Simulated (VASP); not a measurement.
# Y3GePb (Pm-3m) in VASP: notebook

The runs below take Y3GePb through single point, with r2SCAN.

Everything below comes from runs of VASP 6.6.1. Logs are shortened: lines on timing, memory, paths and dates and some standing lists are left out, and cuts for length are marked.

## (1) The cell of the first run

It takes space group Pm-3m (No. 221, cubic). The conventional cell has a = 5.342 Å, b = 5.342 Å, c = 5.342 Å, α = 90.00°, β = 90.00°, γ = 90.00°. Within 5.0 Å of Pb (site symmetry m-3m) lie 12 Y at 3.78 Å and 8 Ge at 4.63 Å. Ge (site symmetry m-3m) has 6 Y at 2.67 Å within 3.5 Å. Y (site symmetry 4/mmm) has 2 Ge at 2.67 Å within 3.5 Å.

## (2) Single point, r2SCAN

The input, POSCAR:

```
Y3GePb
1.0
    5.3424562593      0.0000000000      0.0000000000
    0.0000000000      5.3424562593      0.0000000000
    0.0000000000      0.0000000000      5.3424562593
Pb Ge Y
1 1 3
Direct
    0.0000000000      0.0000000000      0.0000000000
    0.5000000000      0.5000000000      0.5000000000
    0.5000000000      0.5000000000      0.0000000000
    0.0000000000      0.5000000000      0.5000000000
    0.5000000000      0.0000000000      0.5000000000
```

The input, INCAR.step1:

```
PREC = Accurate ; ENCUT = 520
ISMEAR = 1 ; SIGMA = 0.1
LREAL = F ; LASPH = T
NELM = 100 ; NBANDS = 38
GGA = PE ; ALGO = Normal
EDIFF = 1E-4 ; LWAVE = T
LCHARG = F
```

The input, INCAR.step2:

```
PREC = Accurate ; ENCUT = 520
EDIFF = 1E-6 ; ISMEAR = 1
SIGMA = 0.1 ; LREAL = F
LASPH = T ; NELM = 100
ALGO = Normal ; ISIF = 2
LWAVE = F ; LCHARG = T
METAGGA = R2SCAN ; LMIXTAU = T
LELF = T ; LVHAR = T
NBANDS = 38 ; ISTART = 1
```

The input, KPOINTS:

```
regular mesh
0
Gamma
  4 4 4
```

Potentials or basis: VASP PAW PBE potentials, release 64 (Pb_d, Ge_d, Y_sv).

Started as:

```sh
> cat potpaw_PBE.64/Pb_d/POTCAR potpaw_PBE.64/Ge_d/POTCAR potpaw_PBE.64/Y_sv/POTCAR > POTCAR
> cp INCAR.step1 INCAR
> mpirun -np 1 vasp_std > vasp.out
> cp INCAR.step2 INCAR
> mpirun -np 1 vasp_std > vasp.out
```

OUTCAR:

```text
PREC = Accurate
   ENCUT = 520
   EDIFF = 1E-6
   ISMEAR = 1
   LREAL = F
   LASPH = T
   NELM = 100
   ISIF = 2
   METAGGA = R2SCAN
   ISTART = 1

 ion  position               nearest neighbor table
   1  0.000  0.000  0.000-   3 3.78   4 3.78   5 3.78   4 3.78   5 3.78   3 3.78   4 3.78   4 3.78
                             3 3.78   5 3.78   5 3.78   3 3.78
   2  0.500  0.500  0.500-   3 2.67   4 2.67   5 2.67   3 2.67   5 2.67   4 2.67
   3  0.500  0.500  0.000-   2 2.67   2 2.67   4 3.78   5 3.78   1 3.78   4 3.78   5 3.78   1 3.78
                             5 3.78   5 3.78   1 3.78   4 3.78   4 3.78   1 3.78
   4  0.000  0.500  0.500-   2 2.67   2 2.67   3 3.78   5 3.78   1 3.78   3 3.78   1 3.78   5 3.78
                             1 3.78   1 3.78   3 3.78   5 3.78   3 3.78   5 3.78
   5  0.500  0.000  0.500-   2 2.67   2 2.67   3 3.78   4 3.78   1 3.78   3 3.78   1 3.78   3 3.78
                             4 3.78   3 3.78   1 3.78   4 3.78   1 3.78   4 3.78

  LATTYP: Found a simple cubic cell.
 ALAT       =     5.3424562593

  Lattice vectors:

 A1 = (   5.3424562593,   0.0000000000,   0.0000000000)
 A2 = (   0.0000000000,   5.3424562593,   0.0000000000)
 A3 = (   0.0000000000,   0.0000000000,   5.3424562593)

Analysis of symmetry for initial positions (statically):
=====================================================================
 Subroutine PRICEL returns:
 Original cell was already a primitive cell.

 Routine SETGRP: Setting up the symmetry group for a
 simple cubic supercell.

 Subroutine GETGRP returns: Found 48 space group operations
 (whereof 48 operations were pure point group operations)
 out of a pool of 48 trial point group operations.

The static configuration has the point symmetry O_h .

Analysis of symmetry for dynamics (positions and initial velocities):
=====================================================================
 Subroutine PRICEL returns:
 Original cell was already a primitive cell.

 Routine SETGRP: Setting up the symmetry group for a
 simple cubic supercell.

 Subroutine GETGRP returns: Found 48 space group operations
 (whereof 48 operations were pure point group operations)
 out of a pool of 48 trial point group operations.

The dynamic configuration has the point symmetry O_h .

 Subroutine INISYM returns: Found 48 space group operations
 (whereof 48 operations are pure point group operations),
 and found     1 'primitive' translations

----------------------------------------------------------------------------------------

                                     Primitive cell

  volume of cell :     152.4835
[... 84 lines left out ...]
   IBRION =     -1    ionic relax: 0-MD 1-quasi-New 2-CG
   NFREE  =      0    steps in history (QN), initial steepest desc. (CG)
   ISIF   =      2    stress and relaxation
   ISYM   =      2    0-nonsym 1-usesym 2-fastsym
   POTIM  = 0.5000    time-step for ionic-motion
   TEBEG  =    0.0;   TEEND  =   0.0 temperature during run
   PSTRESS=    0.0 pullay stress
   NELECT =      61.0000    total number of electrons
   NUPDOWN=      -1.0000    fix difference up-down
   EMIN   =  10.00;   EMAX   =-10.00  energy-range for DOS
   EFERMI =   0.00;   METHOD = LEGACY
   ISMEAR =     1;   SIGMA  =   0.10  broadening in eV -4-tet -1-fermi 0-gaus
   EFERMI_NEDOS =   21; number of points for ismear=-14 and -15
   IALGO  =     38    algorithm
   IMIX   =      4    mixing-type and parameters
     AMIX     =   0.40;   BMIX     =  1.00
     AMIX_MAG =   1.60;   BMIX_MAG =  1.00
  volume/ion in A,a.u.               =      30.50       205.80
  Fermi-wavevector in a.u.,A,eV,Ry     =   1.206268  2.279516 19.797599  1.455082
  Thomas-Fermi vector in A             =   2.341940
   LORBIT       =      0    0 simple, 1 ext, 2 COOP (PROOUT), +10 PAW based schemes
   METAGGA = R2SCAN    functional components
   LHFCALC =     F    Hartree Fock is set to
   AEXX    =    0.0000 exact exchange contribution
   IVDW    =     0    specifies the selected vdW correction
   LEPSILON=     F    determine dielectric tensor
   LRPA    =     F    only Hartree local field effects (RPA)
 non-spin polarized calculation
 Methfessel and Paxton  Order N= 1 SIGMA  =   0.10
  energy-cutoff  :      520.00
  volume of cell :      152.48
 maximum number of plane-waves:      4130
 NGX is ok and might be reduce to    40
   NGX = 19   NGY = 19   NGZ = 19

 number of electron      60.9999991 magnetization

 Free energy of the ion-electron system (eV)
  ---------------------------------------------------
  ext. energy  EPLUGINS =         0.00000000
  ---------------------------------------------------
  free energy    TOTEN  =      -133.74249374 eV

  energy without entropy =     -133.74077803  energy(sigma->0) =     -133.74192184

 E-fermi :   4.4492     XC(G=0): -10.2083

 val. band max:        4.2178791104   @ k =   0.2500   0.2500   0.0000
 cond. band min:       4.4802938927   @ k =   0.2500   0.0000   0.0000
 fundamental gap:      0.2624147824
 Fermi energy:         4.4491512983

 k-point     1 :       0.0000    0.0000    0.0000
  band No.  band energies     occupation
      1     -40.4482      2.00000
      2     -40.4096      2.00000
      3     -40.4096      2.00000
      4     -20.2122      2.00000
      5     -20.2122      2.00000
      6     -20.1641      2.00000
[... 399 lines left out ...]
     37       5.9881     -0.00000
     38       7.3880      0.00000

------------------------ aborting loop because EDIFF is reached ----------------------------------------

  FORCE on cell =-STRESS in cart. coord.  units (eV):
  Direction    XX          YY          ZZ          XY          YZ          ZX
  --------------------------------------------------------------------------------------
  -------------------------------------------------------------------------------------
  Total        1.0244848      1.0244848      1.0244848      0.0000000      0.0000000     -0.0000000
  in kB       10.7644830     10.7644830     10.7644830      0.0000000      0.0000000     -0.0000000
  external PRESSURE =      10.7644830 kB  Pullay stress =       0.0000000 kB

 VOLUME and BASIS-vectors are now :
 -----------------------------------------------------------------------------
  energy-cutoff  :      520.00
  volume of cell :      152.48
      direct lattice vectors                 reciprocal lattice vectors
     5.342456259  0.000000000  0.000000000     0.187179820  0.000000000  0.000000000
     0.000000000  5.342456259  0.000000000     0.000000000  0.187179820  0.000000000
     0.000000000  0.000000000  5.342456259     0.000000000  0.000000000  0.187179820

 POSITION                                       TOTAL-FORCE (eV/Angst)
 -----------------------------------------------------------------------------------
      0.00000      0.00000      0.00000         0.000000      0.000000      0.000000
      2.67123      2.67123      2.67123         0.000000      0.000000      0.000000
      2.67123      2.67123      0.00000         0.000000      0.000000      0.000000
      0.00000      2.67123      2.67123         0.000000      0.000000      0.000000
      2.67123      0.00000      2.67123         0.000000      0.000000      0.000000
 -----------------------------------------------------------------------------------
    total drift:                               -0.000000      0.000000     -0.000000

  FREE ENERGIE OF THE ION-ELECTRON SYSTEM (eV)
  ---------------------------------------------------
  free  energy   TOTEN  =      -133.7424937448 eV

  energy  without entropy=     -133.7407780266  energy(sigma->0) =     -133.74192184
```

OUTCAR.step1:

```text
PREC = Accurate
   ENCUT = 520
   ISMEAR = 1
   LREAL = F
[... 630 lines left out ...]
      2.67123      2.67123      2.67123         0.000000      0.000000      0.000000
      2.67123      2.67123      0.00000         0.000000      0.000000      0.000000
      0.00000      2.67123      2.67123         0.000000      0.000000      0.000000
      2.67123      0.00000      2.67123         0.000000      0.000000      0.000000
 -----------------------------------------------------------------------------------
    total drift:                               -0.000000      0.000000     -0.000000

  FREE ENERGIE OF THE ION-ELECTRON SYSTEM (eV)
  ---------------------------------------------------
  free  energy   TOTEN  =       -29.5043748797 eV

  energy  without entropy=      -29.5079800256  energy(sigma->0) =      -29.50557660
```

It took 2.3 min on 1 thread of Intel Xeon 6975P-C (Granite Rapids), shared host; peak memory 0.3 GiB.

Results:

| Item | Value |
| --- | --- |
| Free energy | -133.7425 eV |
| Pressure | 1.1 GPa |
| Band gap on the k mesh | zero (an odd number of electrons rules out a gap without spin polarisation) |

Levels at points of the mesh, in eV from the Fermi level:
```
           k point  band 28  band 29  band 30  band 31  band 32  band 33
(0.00, 0.00, 0.00)    -0.79    -0.79    -0.74    -0.74    -0.74     0.13
(0.50, 0.00, 0.00)    -1.80    -1.56    -1.56    -0.45     0.26     0.92
(0.50, 0.50, 0.00)    -1.90    -1.90    -1.59     0.51     0.51     1.07
(0.50, 0.50, 0.50)    -1.98    -1.98    -1.98     0.91     0.91     0.91
```

Caveat: the PAW data sets were made with another functional, which shifts forces and pressure a little; spin-orbit coupling is left out, which moves the levels of the heavy elements.

## (3) Single point, r2SCAN

This run uses another cell than the first one, of 31.12 Å³/atom.

Edit POSCAR of step 2 so:

```diff
@@ -2,5 +2,5 @@
 1.0
-    5.3424562593      0.0000000000      0.0000000000
-    0.0000000000      5.3424562593      0.0000000000
-    0.0000000000      0.0000000000      5.3424562593
+    5.3785550317      0.0000000000      0.0000000000
+    0.0000000000      5.3785550317      0.0000000000
+    0.0000000000      0.0000000000      5.3785550317
 Pb Ge Y
```

The input, INCAR.step1:

```
  PREC = Accurate
  ENCUT = 520
  ISMEAR = 1
  SIGMA = 0.1
  LREAL = False
  LASPH = True
  NELM = 100
  NBANDS = 38
  GGA = PE
  ALGO = Normal
  EDIFF = 1E-4
  LWAVE = True
  LCHARG = False
```

The input, INCAR.step2:

```
  PREC = Accurate
  ENCUT = 520
  EDIFF = 1E-6
  ISMEAR = 1
  SIGMA = 0.1
  LREAL = False
  LASPH = True
  NELM = 100
  ALGO = Normal
  ISIF = 2
  LWAVE = False
  LCHARG = False
  METAGGA = R2SCAN
  LMIXTAU = True
  NBANDS = 38
  ISTART = 1
```

KPOINTS is that of step 2.

Potentials or basis: VASP PAW PBE potentials, release 64 (Pb_d, Ge_d, Y_sv).

Started as:

```sh
> cat potpaw_PBE.64/Pb_d/POTCAR potpaw_PBE.64/Ge_d/POTCAR potpaw_PBE.64/Y_sv/POTCAR > POTCAR
> cp INCAR.step1 INCAR
> mpirun -np 1 vasp_std > vasp.out
> cp INCAR.step2 INCAR
> mpirun -np 1 vasp_std > vasp.out
```

It took 1.8 min on 1 thread of Intel Xeon 6975P-C (Granite Rapids), shared host; peak memory 0.3 GiB.

The run converged. Its results:

```yaml
Free_energy: -133.7533 eV
Pressure: 0.0 GPa
Band_gap_on_the_k_mesh: zero (an odd number of electrons rules out a gap without spin polarisation)
```

Levels at points of the mesh, in eV from the Fermi level:
```csv
k point,band 26,band 27,band 28,band 29,band 30,band 31,band 32,band 33,band 34,band 35
"(0.00, 0.00, 0.00)",-1.71,-1.71,-0.77,-0.77,-0.71,-0.71,-0.71,0.05,0.70,0.70
"(0.50, 0.00, 0.00)",-3.16,-1.80,-1.80,-1.52,-1.52,-0.42,0.26,0.87,1.24,1.62
"(0.50, 0.50, 0.00)",-4.15,-2.28,-1.85,-1.85,-1.54,0.51,0.51,1.04,1.22,1.22
"(0.50, 0.50, 0.50)",-4.08,-4.08,-1.95,-1.95,-1.95,0.89,0.89,0.89,1.28,1.28
```

Caveat: the PAW data sets were made with another functional, which shifts forces and pressure a little; spin-orbit coupling is left out, which moves the levels of the heavy elements.

## (4) Single point, r2SCAN

This run uses another cell than the first one, of 31.74 Å³/atom.

Edit POSCAR of step 3 so:

```diff
@@ -2,5 +2,5 @@
 1.0
-    5.3785550317      0.0000000000      0.0000000000
-    0.0000000000      5.3785550317      0.0000000000
-    0.0000000000      0.0000000000      5.3785550317
+    5.4141756396      0.0000000000      0.0000000000
+    0.0000000000      5.4141756396      0.0000000000
+    0.0000000000      0.0000000000      5.4141756396
 Pb Ge Y
```

The input, INCAR.step1:

```
ALGO = Normal
EDIFF = 1E-4
ENCUT = 520
GGA = PE
ISMEAR = 1
LASPH = T
LCHARG = F
LREAL = F
LWAVE = T
NBANDS = 38
NELM = 60
PREC = Accurate
SIGMA = 0.1
```

The input, INCAR.step2:

```
ALGO = Normal
EDIFF = 1E-6
ENCUT = 520
ISIF = 2
ISMEAR = 1
ISTART = 1
LASPH = T
LCHARG = T
LELF = T
LMIXTAU = T
LREAL = F
LVHAR = T
LWAVE = F
METAGGA = R2SCAN
NBANDS = 38
NELM = 60
PREC = Accurate
SIGMA = 0.1
```

The input, KPOINTS:

```
k-points
0
Gamma
  4 4 4
```

Started as:

```sh
> cat potpaw_PBE.64/Pb_d/POTCAR potpaw_PBE.64/Ge_d/POTCAR potpaw_PBE.64/Y_sv/POTCAR > POTCAR
> cp INCAR.step1 INCAR
> mpirun -np 1 vasp_std > vasp.out
> cp INCAR.step2 INCAR
> mpirun -np 1 vasp_std > vasp.out
```

Wall time 99 s (1 thread of Intel Xeon 6975P-C (Granite Rapids), shared host); peak memory 0.3 GiB.

Results (log left out):

- Free energy: -133.7442 eV
- Pressure: -1.0 GPa
- Band gap on the k mesh: zero (an odd number of electrons rules out a gap without spin polarisation)

Levels at points of the mesh, in eV from the Fermi level:
```tsv
k point	band 28	band 29	band 30	band 31	band 32	band 33
(0.00, 0.00, 0.00)	-0.74	-0.74	-0.66	-0.66	-0.66	-0.02
(0.50, 0.00, 0.00)	-1.80	-1.47	-1.47	-0.38	0.28	0.83
(0.50, 0.50, 0.00)	-1.80	-1.80	-1.48	0.52	0.52	1.01
(0.50, 0.50, 0.50)	-1.91	-1.91	-1.91	0.89	0.89	0.89
```

Caveat: the PAW data sets were made with another functional, which shifts forces and pressure a little; spin-orbit coupling is left out, which moves the levels of the heavy elements.

## (5) Summary

```csv
cell,gap on the mesh (eV),pressure (GPa)
"a = 5.342 Å, 5 atoms",none,1.1
"a = 5.379 Å, 5 atoms",none,0.0
"a = 5.414 Å, 5 atoms",none,-1.0
```

Alike in all rows: task single point; level r2SCAN; potentials or basis VASP PAW PBE potentials, release 64 (Pb_d, Ge_d, Y_sv); no spin polarisation; k mesh 4 × 4 × 4; cutoff (eV) 520; smearing methfessel-paxton 0.1 eV.

Caveats: the PAW data sets were made with another functional, which shifts forces and pressure a little; spin-orbit coupling is left out, which moves the levels of the heavy elements.

Absolute energies hang on the potentials; compare differences alone.

The gap in the log of VASP goes by the Fermi energy; the results here count the filled bands.